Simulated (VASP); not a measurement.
OSZICAR of a VASP run on BAs (zinc blende):

File OSZICAR:
```
       N       E                     dE             d eps       ncg     rms          rms(c)
DAV:   1     0.131343466240E+02    0.13134E+02   -0.39121E+03   560   0.874E+02
DAV:   2    -0.133168243283E+02   -0.26451E+02   -0.25918E+02   872   0.109E+02
DAV:   3    -0.136952350835E+02   -0.37841E+00   -0.37841E+00   608   0.174E+01
DAV:   4    -0.136960467542E+02   -0.81167E-03   -0.81167E-03   848   0.817E-01
DAV:   5    -0.136960468963E+02   -0.14213E-06   -0.14213E-06   624   0.930E-03    0.518E+00
DAV:   6    -0.130256474291E+02    0.67040E+00   -0.20593E+00   576   0.740E+00    0.249E+00
DAV:   7    -0.129395161610E+02    0.86131E-01   -0.23082E-01   776   0.292E+00    0.875E-01
DAV:   8    -0.129258998846E+02    0.13616E-01   -0.27384E-02   672   0.105E+00    0.119E-01
DAV:   9    -0.129259105626E+02   -0.10678E-04   -0.57302E-04   736   0.198E-01    0.635E-02
DAV:  10    -0.129259159337E+02   -0.53711E-05   -0.10690E-04   600   0.682E-02    0.160E-02
DAV:  11    -0.129259170802E+02   -0.11465E-05   -0.14245E-06   808   0.125E-02    0.140E-02
DAV:  12    -0.129259168977E+02    0.18259E-06   -0.87227E-07   304   0.501E-03
   1 F= -.12925917E+02 E0= -.12925917E+02  d E =-.129259E+02
```

### Question
Which electronic solver shows in the log?

### Answer
It is blocked Davidson (ALGO = Normal, or the opening steps of other solvers). The INCAR had ALGO = Normal.

### Question
Can the final energy be trusted as converged?

### Answer
Self-consistency was reached. It stopped with EDIFF = 1E-6, NELM = 100, NSW = 60 and EDIFFG = -0.01 after 1 ionic step (LDA (Ceperley-Alder, Perdew-Zunger), plane waves, VASP's LDA PAW potentials (set 64)).

The compound is BAs in the zinc blende structure. It was relaxed first. The start is the result of an earlier pass.
